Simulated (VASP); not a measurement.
Level of theory: vdW-DF2, VASP's PBE PAW potentials (set 64) (plane waves; VASP).

VASP ran on this input.

**INCAR**
```
SYSTEM = HfS2
PREC = Accurate
ENCUT = 520
EDIFF = 1E-7
NELM = 100
ALGO = Normal
LREAL = .FALSE.
LASPH = .TRUE.
ISMEAR = 0
SIGMA = 0.05
GGA = ML
ZAB_VDW = -1.8867
LUSE_VDW = .TRUE.
AGGAC = 0.0
LMAXMIX = 6
LWAVE = .FALSE.
LCHARG = .FALSE.
LORBIT = 11
ICHARG = 11
```

POSCAR:
```
HfS2
1
    1.8685586233    -3.2364382381     0.0000000000
    1.8685586233     3.2364382381     0.0000000000
    0.0000000000    -0.0000000000     6.0447689392
Hf S
1 2
Direct
  0.0000000000   0.0000000000   0.0000000000
  0.3333330000   0.6666670000   0.2391447059
  0.6666670000   0.3333330000   0.7608552941
```

**KPOINTS**
```
k-points along high-symmetry lines
10
Line-mode
Reciprocal
  0.000000   0.000000   0.000000 ! GAMMA
  0.500000   0.000000   0.000000 ! M

  0.500000   0.000000   0.000000 ! M
  0.333333   0.333333   0.000000 ! K

  0.333333   0.333333   0.000000 ! K
  0.000000   0.000000   0.000000 ! GAMMA

  0.000000   0.000000   0.000000 ! GAMMA
  0.000000   0.000000   0.500000 ! A

  0.000000   0.000000   0.500000 ! A
  0.500000   0.000000   0.500000 ! L

  0.500000   0.000000   0.500000 ! L
  0.333333   0.333333   0.500000 ! H

  0.333333   0.333333   0.500000 ! H
  0.000000   0.000000   0.500000 ! A

  0.500000   0.000000   0.500000 ! L
  0.500000   0.000000   0.000000 ! M

  0.333333   0.333333   0.500000 ! H
  0.333333   0.333333   0.000000 ! K
```

POTCAR, in this order: Hf_pv S (PBE.64 set). Program: vasp_std. Read from the step before: CHGCAR.

Output

### OSZICAR
```
       N       E                     dE             d eps       ncg     rms          rms(c)
DAV:   1     0.962534440301E+02    0.96253E+02   -0.11127E+04  2804   0.128E+03
DAV:   2    -0.102558687473E+02   -0.10651E+03   -0.10428E+03  3624   0.251E+02
DAV:   3    -0.157746238270E+02   -0.55188E+01   -0.54738E+01  3631   0.500E+01
DAV:   4    -0.158603395912E+02   -0.85716E-01   -0.85685E-01  3701   0.715E+00
DAV:   5    -0.158623844295E+02   -0.20448E-02   -0.20445E-02  3816   0.967E-01
DAV:   6    -0.158624598210E+02   -0.75392E-04   -0.75384E-04  3952   0.174E-01
DAV:   7    -0.158624617939E+02   -0.19728E-05   -0.19728E-05  3880   0.229E-02
DAV:   8    -0.158624618687E+02   -0.74825E-07   -0.74816E-07  3176   0.349E-03
   1 F= -.15862462E+02 E0= -.15862462E+02  d E =-.178625E-11
```

### OUTCAR
```
 val. band max:        2.4897342585   @ k =   0.1111   0.0000   0.0000

 cond. band min:       3.7560061716   @ k =   0.5000   0.0000   0.5000



 k-point     1 :       0.0000    0.0000    0.0000
  band No.  band energies     occupation
      1     -28.5357      2.00000
      2     -28.4658      2.00000
      3     -28.4657      2.00000
      4     -10.2332      2.00000
      5      -8.7884      2.00000
      6      -1.7394      2.00000
      7      -0.1514      2.00000
      8      -0.1514      2.00000
      9       2.3185      2.00000
     10       2.3185      2.00000
     11       2.4760      2.00000
     12       4.4078      0.00000
     13       4.4078      0.00000
     14       5.0385      0.00000
     15       7.6009      0.00000

 k-point     2 :       0.0556    0.0000    0.0000
  band No.  band energies     occupation
      1     -28.5349      2.00000
      2     -28.4697      2.00000
      3     -28.4667      2.00000
      4     -10.2026      2.00000
      5      -8.7939      2.00000
      6      -1.6997      2.00000
      7      -0.1853      2.00000
      8      -0.1341      2.00000
      9       2.0949      2.00000
     10       2.2369      2.00000
     11       2.4871      2.00000
     12       4.4398      0.00000
     13       4.5058      0.00000
     14       5.0897      0.00000
     15       7.5315      0.00000

 k-point     3 :       0.1111    0.0000    0.0000
  band No.  band energies     occupation
      1     -28.5328      2.00000
      2     -28.4812      2.00000
      3     -28.4693      2.00000
      4     -10.1132      2.00000
      5      -8.8095      2.00000
      6      -1.5833      2.00000
      7      -0.2696      2.00000
      8      -0.0853      2.00000
      9       1.5631      2.00000
     10       2.0381      2.00000
     11       2.4897      2.00000
     12       4.4377      0.00000
     13       4.7492      0.00000
     14       5.2416      0.00000
     15       7.3428      0.00000

...
```

The density is held fixed in this step, so its total energy and stress have no physical meaning. Unless said otherwise, spin-orbit coupling is left out, though it shifts the bands of the heavy elements here.

The compound is HfS2 in the 1T layered structure. It was relaxed first, which changed the volume by +10 %.
